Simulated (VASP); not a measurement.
# TiNbSbC with LDA: from relaxation to properties, part 3 of 4

Wanted: the relaxed cell of TiNbSbC and its properties. The cell is invented: it takes the structure of a Materials Project entry for HfNbCN (space group 160 there), with some of its atoms replaced by other elements, volume scaled by an estimate. It may not be a known or stable phase.

VASP 6.6.1; LDA; plane waves and PAW (Sb, Nb_sv, Ti_sv, C); invented cell.

Still holding for the runs below: The k-mesh is coarse for a metal.

So far. Step 2 (Rough relaxation of the start cell): It ends with a largest force of 0.018 eV/Å and a pressure of 0.02 GPa. Step 3 (Relaxing cell and atoms (LDA)): It ends with a largest force of 0.006 eV/Å and a pressure of 0.00 GPa. The relaxed cell has a = 3.225, c = 19.968 Å (conventional setting).

**4. Single point with fields (LDA)**

A single point on the relaxed cell gives a clean self-consistent state, with density, ELF and potential written out.

Contents of INCAR:

```
SYSTEM = TiNbSbC
PREC = Accurate
ENCUT = 520
EDIFF = 1E-06
NELM = 100
ISMEAR = -1
SIGMA = 0.05
LREAL = .FALSE.
ALGO = Normal
GGA = CA
NBANDS = 23
LORBIT = 11
LWAVE = .FALSE.
LCHARG = .TRUE.
ISIF = 2
LELF = .TRUE.
LVHAR = .TRUE.
```

Contents of POSCAR:

```
TiNbSbC
1.0
    1.6124370252      0.9309404409      6.6558695594
   -1.6124370252      0.9309404409      6.6558695594
    0.0000000000     -1.8618819296      6.6558695831
Sb Nb Ti C
1 1 1 1
Direct
    0.7489092421      0.7489092421      0.7489092421
    0.5291078402      0.5291078402      0.5291078398
    0.9694202320      0.9694202320      0.9694202325
    0.2525626856      0.2525626856      0.2525626856
```

Contents of KPOINTS:

```
Automatic mesh
0
Gamma
7 7 7
0 0 0
```

The projector-augmented-wave data sets are Sb, Nb_sv, Ti_sv and C (LDA family, release 64).

Launch:

```bash
$ mpirun -np 2 vasp_std
```

Output:

```text
[banner, memory and clock lines left out]
running    2 mpi-ranks, on    1 nodes
 distrk:  each k-point on    2 cores,    1 groups
 distr:  one band on    1 cores,    2 groups

 POSCAR found type information on POSCAR SbNbTiC
 POSCAR found :  4 types and       4 ions
 LDA part: xc-table for (Slater(with rela. corr.)+CA(PZ))
 , standard interpolation
|                                                                             |
|           W    W    AA    RRRRR   N    N  II  N    N   GGGG   !!!           |
|           W    W   A  A   R    R  NN   N  II  NN   N  G    G  !!!           |
|           W    W  A    A  R    R  N N  N  II  N N  N  G       !!!           |
|           W WW W  AAAAAA  RRRRR   N  N N  II  N  N N  G  GGG   !            |
|           WW  WW  A    A  R   R   N   NN  II  N   NN  G    G                |
|           W    W  A    A  R    R  N    N  II  N    N   GGGG   !!!           |
|                                                                             |
|     The number of bands has been changed from the values supplied in        |
|     The orbitals not found in the WAVECAR file will be initialized with     |
|     random numbers, which is usually adequate. For correlated               |
|     calculations, however, you should redo the groundstate calculation.     |
|     I found NBANDS = 23. Now, NBANDS = 24.                                  |
|                                                                             |

 POSCAR, INCAR and KPOINTS ok, starting setup
 FFT: planning ... GRIDC
 FFT: planning ... GRID_SOFT
 FFT: planning ... GRID
 WAVECAR not read
 entering main loop
       N       E                     dE             d eps       ncg     rms          rms(c)
DAV:   1     0.380781441427E+03    0.38078E+03   -0.15921E+04  2112   0.149E+03
DAV:   2    -0.277794120836E+01   -0.38356E+03   -0.36784E+03  2504   0.515E+02
DAV:   3    -0.406162491355E+02   -0.37838E+02   -0.36972E+02  3576   0.133E+02
DAV:   4    -0.436952509689E+02   -0.30790E+01   -0.30667E+01  3160   0.343E+01
DAV:   5    -0.438219412157E+02   -0.12669E+00   -0.12665E+00  3328   0.688E+00    0.188E+01
DAV:   6    -0.379297143429E+02    0.58922E+01   -0.43211E+01  3248   0.522E+01    0.864E+00
DAV:   7    -0.383261651761E+02   -0.39645E+00   -0.19770E+01  3168   0.331E+01    0.716E+00
DAV:   8    -0.372731584896E+02    0.10530E+01   -0.36842E+00  3512   0.178E+01    0.352E+00
DAV:   9    -0.372226628693E+02    0.50496E-01   -0.72823E-01  2976   0.696E+00    0.137E+00
DAV:  10    -0.372079418750E+02    0.14721E-01   -0.10809E-01  3000   0.259E+00    0.663E-01
DAV:  11    -0.372051653293E+02    0.27765E-02   -0.22036E-02  3504   0.113E+00    0.270E-01
DAV:  12    -0.372056318828E+02   -0.46655E-03   -0.37264E-03  2824   0.474E-01    0.113E-01
DAV:  13    -0.372054484244E+02    0.18346E-03   -0.98469E-04  2864   0.252E-01    0.492E-02
DAV:  14    -0.372054491626E+02   -0.73818E-06   -0.13441E-04  3008   0.796E-02    0.195E-02
DAV:  15    -0.372054479997E+02    0.11629E-05   -0.16811E-05  3304   0.369E-02    0.133E-02
DAV:  16    -0.372054477047E+02    0.29498E-06   -0.35243E-06  2272   0.107E-02
   1 F= -.37205448E+02 E0= -.37193667E+02  d E =-.235622E-01
```

The job ended after 3 min (2 MPI ranks of Intel Xeon 6975P-C (Granite Rapids), shared host; peak memory 0.53 GiB; 6 min of CPU time).

Parts of OUTCAR (step 4):

```text
  LATTYP: Found a trigonal (rhomboedric) cell.
 ALAT       =     6.9113821235
 COS(alpha) =     0.8911406570

The static configuration has the point symmetry C_3v.

 Found     44 irreducible k-points:

   k-points           NKPTS =     44   k-points in BZ     NKDIM =     44   number of bands    NBANDS=     24

   ENCUT  =  520.0 eV  38.22 Ry    6.18 a.u.  12.85 12.85 12.85*2*pi/ulx,y,z

   NELECT =      34.0000    total number of electrons

 E-fermi :  10.9906

 k-point     1 :       0.0000    0.0000    0.0000
  band No.  band energies     occupation
    ...
     12       7.1186      2.00000
     13       7.1186      2.00000
     14       7.6952      2.00000
     15      10.6489      1.99785
     16      10.6489      1.99785
     17      11.3915      0.00066
     18      12.1863      0.00000
     19      12.1863      0.00000
     20      13.3823      0.00000
     21      13.3823      0.00000
    ...

 k-point     2 :       0.1429    0.0000    0.0000
  band No.  band energies     occupation
    ...
     13       7.2617      2.00000
     14       7.8562      2.00000
     15      10.1134      2.00000
     16      10.7497      1.98397
     17      10.8957      1.73931
     18      11.4860      0.00010
     19      12.1872      0.00000
     20      13.3136      0.00000
     21      13.5087      0.00000
     22      14.1139      0.00000
    ...

  Total       -0.0068394     -0.0068393      0.0078330     -0.0000000     -0.0000000      0.0000000
  in kB       -0.1827952     -0.1827951      0.2093510     -0.0000000     -0.0000000      0.0000000
  external PRESSURE =      -0.0520797 kB  Pullay stress =       0.0000000 kB

 POSITION                                       TOTAL-FORCE (eV/Angst)
 -----------------------------------------------------------------------------------
      0.00000     -0.00000     14.95393         0.000000      0.000000     -0.001619
      0.00000     -0.00000     10.56502         0.000000      0.000000     -0.002670
      0.00000     -0.00000     19.35700         0.000000      0.000000     -0.002308
      0.00000     -0.00000      5.04307         0.000000     -0.000000      0.006597
 -----------------------------------------------------------------------------------
    total drift:                               -0.000000      0.000001      0.000020

  FREE ENERGIE OF THE ION-ELECTRON SYSTEM (eV)
  ---------------------------------------------------
  free  energy   TOTEN  =       -37.2054477047 eV

  energy  without entropy=      -37.1818855119  energy(sigma->0) =      -37.19366661

 total charge
# of ion       s       p       d       tot
------------------------------------------
    1        1.160   1.328   0.064   2.551
    2        2.173   6.038   2.564  10.775
    3        2.193   6.185   2.063  10.441
    4        0.877   1.549   0.000   2.425
--------------------------------------------------
tot          6.402  15.099   4.691  26.192

[... 3 parts as in an earlier step ...]

[... 7 further parts left out ...]
```

Numbers from this step:

```yaml
scf_cycles: 16
bands: 24
pressure: -0.005208 GPa
```

Valence electrons inside each PAW sphere by angular momentum. Sphere charges, by row:

| atom | s (e) | p (e) | d (e) | tot (e) |
| --- | --- | --- | --- | --- |
| Sb1 | 1.16 | 1.328 | 0.064 | 2.551 |
| Nb2 | 2.173 | 6.038 | 2.564 | 10.78 |
| Ti3 | 2.193 | 6.185 | 2.063 | 10.44 |
| C4 | 0.877 | 1.549 | 0 | 2.425 |

ELF in the ac plane of the cell as run, not the conventional one, at fractional y = 0.253, with atoms of C within 0.2 Å of it. It is the smooth field of the valence electrons, not physical close to the nuclei.

Ten even steps from '0' (0.10) to '9' (0.76), each cell a mean:
```
5321100136851110146
6532210012452122114
4543321022223112211
1444332114432211220
0134444312564211121
0013334431367422111
0001233453147742321
2000112355314663255
8521001245531354248
9985210124553124226
9999741012455311213
6977984101234431001
3882499410123442100
1596039841013343210
1269504972012343321
1137962795101344321
1113698798200134432
2111258999500014553
3211113699820001465
```
Columns run along a (6.9 Å), rows up along c (6.9 Å). Atoms in or near the plane, at fractional coordinates: C at (0.25, 0.25).

Valence density in the ac plane of the cell as run, not the conventional one, at fractional y = 0.253, with atoms of C within 0.2 Å of it. It is the smooth field of the valence electrons, not physical close to the nuclei.

Ten even steps from '0' (0.1 e/Å³) to '9' (1.7 e/Å³), each cell a mean:
```
0000000123221231000
0000000122221244200
0000000123321125420
0000000014542113541
1000000012674211243
1000000001389521122
1100000000149942111
2100000000014874222
3210000000001365322
4431000000000124323
4664100000000011222
3698520000000000111
1379951000000000000
0148995200000000000
0014899510000000000
0001489841000000000
0000147963100000000
0000013664211000000
0000001344321110000
```
Columns run along a (6.9 Å), rows up along c (6.9 Å). Atoms in or near the plane, at fractional coordinates: C at (0.25, 0.25).

Electrostatic potential energy in the ac plane of the cell as run, not the conventional one, at fractional y = 0.253, with atoms of C within 0.2 Å of it. With pseudopotentials it is smooth inside the atoms' cores, unlike the true potential.

Ten even steps from '_' (-40 eV) to '@' (2 eV), each cell a mean:
```
@@@@@@@@@@@@%%%%%%%%%%%%%%++++##%%@@@@
@@@@@@@@@@@@%%%%####%%@@%%**====**%%@@
@@@@@@@@@@@@@@%%**++**%%@@%%**----**%%
%%@@@@@@@@@@@@%%##==--==##%%%%++--==##
##@@@@@@@@@@@@@@%%**::..--##%%%%**==++
**%%@@@@@@@@@@@@@@%%==____--##%%%%**++
##%%@@@@@@@@@@@@@@@@##==____--##@@%%%%
%%%%%%@@@@@@@@@@@@@@%%##==__..==%%@@%%
%%%%%%@@@@@@@@@@@@@@@@%%##==::--**%%%%
%%##%%@@@@@@@@@@@@@@@@@@@@%%**==++##%%
##====##@@@@@@@@@@@@@@@@@@@@%%##**##%%
%%==__..**@@@@@@@@@@@@@@@@@@@@%%%%%%%%
@@%%::____++@@@@@@@@@@@@@@@@@@@@@@%%%%
@@@@##..--..++@@@@@@@@@@@@@@@@@@@@@@@@
@@@@@@**..--__**@@@@@@@@@@@@@@@@@@@@@@
@@@@@@@@**..__..##@@@@@@@@@@@@@@@@@@@@
@@@@@@@@@@##::__==%%%%%%@@@@@@@@@@@@@@
@@@@@@@@@@@@%%====##%%%%%%%%@@@@@@@@@@
@@@@@@@@@@@@@@%%##%%%%%%##**##%%@@@@@@
```
Columns run along a (6.9 Å; values clipped at the 3rd and 97th percentile), rows up along c (6.9 Å). Atoms in or near the plane, at fractional coordinates: C at (0.25, 0.25).

In this run the pressure is -0.01 GPa, small enough to go on.

**5. Band structure (LDA)**

The mesh alone shows little of the dispersion and can miss band extrema, so KPOINTS_OPT adds a path through the symmetry points after the self-consistent cycle.

Contents of INCAR:

```
SYSTEM = TiNbSbC
PREC = Accurate
ENCUT = 520
EDIFF = 1E-06
NELM = 100
ISMEAR = -1
SIGMA = 0.05
LREAL = .FALSE.
ALGO = Normal
GGA = CA
NBANDS = 31
LORBIT = 11
LWAVE = .FALSE.
LCHARG = .FALSE.
KPAR = 2
```

POSCAR is that of step 4.

KPOINTS is that of step 4.

Contents of KPOINTS_OPT:

```
Line mode
16
Line-mode
Reciprocal
  0.00000000   0.00000000   0.00000000 GAMMA
  0.50000000   0.00000000   0.00000000 L

  0.50000000   0.00000000   0.00000000 L
  0.50000000   0.17970864  -0.17970864 B1

  0.82029136   0.50000000   0.17970864 B
  0.50000000   0.50000000   0.50000000 Z

  0.50000000   0.50000000   0.50000000 Z
  0.00000000   0.00000000   0.00000000 GAMMA

  0.00000000   0.00000000   0.00000000 GAMMA
  0.33985432   0.00000000  -0.33985432 X

  0.66014568   0.33985432   0.00000000 Q
  0.50000000   0.50000000   0.00000000 F

  0.50000000   0.50000000   0.00000000 F
  0.66014568   0.66014568   0.17970864 P1

  0.66014568   0.66014568   0.17970864 P1
  0.50000000   0.50000000   0.50000000 Z

  0.50000000   0.00000000   0.00000000 L
  0.82029136   0.33985432   0.33985432 P
```

Launch:

```bash
$ mpirun -np 2 vasp_std
```

Output:

```text
[... set-up lines as in an earlier step ...]
 entering main loop
       N       E                     dE             d eps       ncg     rms          rms(c)
DAV:   1     0.373105069935E+03    0.37311E+03   -0.15090E+04  2728   0.116E+03
DAV:   2    -0.216144366590E+01   -0.37527E+03   -0.35506E+03  2870   0.416E+02
DAV:   3    -0.402510343651E+02   -0.38090E+02   -0.36586E+02  4354   0.112E+02
DAV:   4    -0.437107484919E+02   -0.34597E+01   -0.34137E+01  3987   0.288E+01
DAV:   5    -0.438254410478E+02   -0.11469E+00   -0.11461E+00  3993   0.547E+00    0.188E+01
DAV:   6    -0.379816242593E+02    0.58438E+01   -0.18059E+01  3748   0.404E+01    0.852E+00
DAV:   7    -0.383087288412E+02   -0.32710E+00   -0.15036E+01  3683   0.263E+01    0.751E+00
DAV:   8    -0.372695226295E+02    0.10392E+01   -0.22524E+00  3838   0.141E+01    0.357E+00
DAV:   9    -0.372221213666E+02    0.47401E-01   -0.51482E-01  3701   0.510E+00    0.128E+00
DAV:  10    -0.372075852745E+02    0.14536E-01   -0.78769E-02  3591   0.194E+00    0.611E-01
DAV:  11    -0.372053132053E+02    0.22721E-02   -0.11216E-02  4299   0.751E-01    0.264E-01
DAV:  12    -0.372055299036E+02   -0.21670E-03   -0.24207E-03  3204   0.353E-01    0.101E-01
DAV:  13    -0.372054482476E+02    0.81656E-04   -0.41769E-04  3488   0.165E-01    0.299E-02
DAV:  14    -0.372054474518E+02    0.79580E-06   -0.34103E-05  4164   0.395E-02    0.185E-02
DAV:  15    -0.372054477930E+02   -0.34119E-06   -0.28801E-06  3415   0.118E-02
   1 F= -.37205448E+02 E0= -.37193667E+02  d E =-.235615E-01
 Start KPOINTS_OPT (optional k-point list driver)
k-point batch [1-44\144]
       N       E                     dE             ncg
DAV:   1     0.414477503157E+04   -0.39135E+05     2728
DAV:   2    -0.120803731806E+05   -0.16225E+05     2886
DAV:   3    -0.137043265485E+05   -0.16240E+04     4581
DAV:   4    -0.138283252051E+05   -0.12400E+03     3755
DAV:   5    -0.138335592537E+05   -0.52340E+01     4054
DAV:   6    -0.138336505264E+05   -0.91273E-01     3943
DAV:   7    -0.138336536631E+05   -0.31368E-02     4080
DAV:   8    -0.138336537130E+05   -0.49847E-04     3902
DAV:   9    -0.138336537144E+05   -0.14594E-05     2524
DAV:  10    -0.138336537147E+05   -0.23701E-06     2183
[...]
k-point batch [133-144\144]
       N       E                     dE             ncg
DAV:   1     0.331496726441E+05   -0.14344E+05      752
DAV:   2     0.287999717602E+05   -0.43497E+04      792
DAV:   3     0.283791781364E+05   -0.42079E+03     1232
DAV:   4     0.283488304716E+05   -0.30348E+02     1035
DAV:   5     0.283471742704E+05   -0.16562E+01     1137
DAV:   6     0.283471411269E+05   -0.33143E-01     1090
DAV:   7     0.283471404867E+05   -0.64022E-03     1061
DAV:   8     0.283471404750E+05   -0.11676E-04     1028
DAV:   9     0.283471404747E+05   -0.39783E-06      688
```

It took 11 min on 2 MPI ranks; peak memory 0.75 GiB; 21 min of CPU time.

From OUTCAR (step 5):

```text
   k-points           NKPTS =     44   k-points in BZ     NKDIM =     44   number of bands    NBANDS=     31

   NELECT =      34.0000    total number of electrons

 E-fermi :  10.9906

 k-point     1 :       0.0000    0.0000    0.0000
  band No.  band energies     occupation
    ...
     12       7.1183      2.00000
     13       7.1183      2.00000
     14       7.6951      2.00000
     15      10.6489      1.99785
     16      10.6489      1.99785
     17      11.3915      0.00066
     18      12.1864      0.00000
     19      12.1864      0.00000
     20      13.3823      0.00000
     21      13.3823      0.00000
    ...

  Total       -0.0099944     -0.0099944      0.0078553     -0.0000000     -0.0000000      0.0000000
  in kB       -0.2671196     -0.2671195      0.2099484     -0.0000000     -0.0000000      0.0000000
  external PRESSURE =      -0.1080969 kB  Pullay stress =       0.0000000 kB

 POSITION                                       TOTAL-FORCE (eV/Angst)
 -----------------------------------------------------------------------------------
      0.00000     -0.00000     14.95393         0.000000      0.000000     -0.001130
      0.00000     -0.00000     10.56502         0.000000      0.000000     -0.002283
      0.00000     -0.00000     19.35700         0.000000      0.000000     -0.002872
      0.00000     -0.00000      5.04307         0.000000     -0.000000      0.006285
 -----------------------------------------------------------------------------------
    total drift:                               -0.000000      0.000001     -0.000146

  FREE ENERGIE OF THE ION-ELECTRON SYSTEM (eV)
  ---------------------------------------------------
  free  energy   TOTEN  =       -37.2054477930 eV

  energy  without entropy=      -37.1818862859  energy(sigma->0) =      -37.19366704

[... 8 parts as in an earlier step ...]

[... 8 further parts left out ...]
```

Spin-orbit coupling is off here; with elements this heavy it splits and shifts levels by tenths of an eV or more.

Numbers from this step:

```
SCF cycles : 15
bands      : 31
pressure   : -0.01081 GPa
```

The electronic bands at the labelled points (eV, zero at the Fermi level; # counts the bands kept):

| point | #4 | #5 | #6 | #7 | #8 | #9 | #10 | #11 |
| --- | --- | --- | --- | --- | --- | --- | --- | --- |
| Γ | -3.87 | -3.30 | -0.34 | -0.34 | 0.40 | 1.20 | 1.20 | 2.39 |
| 0.47 of the way | -3.58 | -2.98 | -1.61 | -1.26 | -0.11 | 0.07 | 1.49 | 2.03 |
| L | -3.51 | -3.47 | -2.73 | -2.18 | 0.13 | 0.84 | 1.91 | 2.12 |
| 0.47 of the way | -3.96 | -3.41 | -2.71 | -1.83 | -1.39 | 0.85 | 1.16 | 1.45 |
| B1 | -4.13 | -3.70 | -3.05 | -2.91 | -0.47 | -0.17 | 1.08 | 1.32 |
| jump to B | -4.13 | -3.70 | -3.05 | -2.91 | -0.47 | -0.17 | 1.08 | 1.32 |
| 0.47 of the way | -3.66 | -2.79 | -2.69 | -1.39 | -0.45 | 0.39 | 1.08 | 1.21 |
| Z | -3.83 | -3.83 | -0.33 | -0.33 | 0.47 | 0.84 | 0.84 | 2.33 |
| 0.47 of the way | -3.85 | -3.78 | -0.34 | -0.34 | 0.44 | 0.98 | 0.98 | 2.36 |
| Γ | -3.87 | -3.30 | -0.34 | -0.34 | 0.40 | 1.20 | 1.20 | 2.39 |
| 0.47 of the way | -3.63 | -2.65 | -2.07 | -1.49 | -0.62 | -0.11 | 1.53 | 1.94 |
| X | -4.18 | -3.70 | -3.06 | -2.88 | -0.56 | 0.00 | 0.84 | 1.50 |
| jump to Q | -4.18 | -3.70 | -3.06 | -2.88 | -0.56 | 0.00 | 0.84 | 1.50 |
| 0.53 of the way | -3.74 | -3.24 | -2.87 | -2.55 | -0.32 | -0.02 | 1.36 | 2.16 |
| F | -3.55 | -3.23 | -2.97 | -2.17 | 0.24 | 0.80 | 1.89 | 2.35 |
| 0.53 of the way | -3.54 | -3.25 | -2.93 | -2.17 | 0.30 | 0.75 | 1.84 | 2.40 |
| P1 | -3.53 | -3.29 | -2.86 | -2.17 | 0.43 | 0.64 | 1.78 | 2.25 |
| 0.47 of the way | -3.56 | -2.96 | -2.28 | -1.29 | 0.24 | 0.49 | 0.97 | 1.69 |
| Z | -3.83 | -3.83 | -0.33 | -0.33 | 0.47 | 0.84 | 0.84 | 2.33 |
| jump to L | -3.51 | -3.47 | -2.73 | -2.18 | 0.13 | 0.84 | 1.91 | 2.12 |
| 0.53 of the way | -3.50 | -3.42 | -2.77 | -2.18 | 0.30 | 0.69 | 1.87 | 2.14 |
| P | -3.53 | -3.29 | -2.86 | -2.17 | 0.43 | 0.64 | 1.78 | 2.25 |

Of the projections kept (Sb, Nb, Ti, C), the largest for each band there; the rest of the weight can lie on other orbitals:

| point | #4 | #5 | #6 | #7 | #8 | #9 | #10 | #11 |
| --- | --- | --- | --- | --- | --- | --- | --- | --- |
| Γ | C 0.37 | Nb 0.33 | Nb 0.54 | Nb 0.54 | Ti 0.51 | Ti 0.58 | Ti 0.58 | Ti 0.56 |
| L | Nb 0.35 | C 0.39 | Sb 0.29 | Ti 0.54 | Sb 0.42 | Ti 0.50 | Ti 0.71 | Ti 0.65 |
| B1 | Nb 0.40 | Ti 0.36 | Sb 0.40 | C 0.42 | Nb 0.49 | Ti 0.46 | Ti 0.50 | Ti 0.61 |
| B | Nb 0.40 | Ti 0.36 | Sb 0.40 | C 0.42 | Nb 0.49 | Ti 0.46 | Ti 0.50 | Ti 0.61 |
| Z | C 0.38 | C 0.38 | Nb 0.54 | Nb 0.54 | Ti 0.54 | Ti 0.53 | Ti 0.53 | Ti 0.56 |
| Γ | C 0.37 | Nb 0.33 | Nb 0.54 | Nb 0.54 | Ti 0.51 | Ti 0.58 | Ti 0.58 | Ti 0.56 |

There is no gap at this level.

(Part 3 of 4 ends here.)

[Lines on the potential files, build, host, timing and source positions are cut from VASP's logs without a mark.]

[Logs are printed without paths, hosts, clocks, repeated set-up lines and the standing remarks that a program may print on its own settings, such as how far it seeks lower states.]

[Hosts, paths, dates, database ids (printed as entryN), source tags and the programs' standing remarks are cut or masked in the printed files.]

[A measured line is paired with the nearest computed mode of its activity, which favours agreement.]

[In band tables of VASP the shares of atoms and orbitals are scaled to a sum of 1 inside the atoms' spheres.]
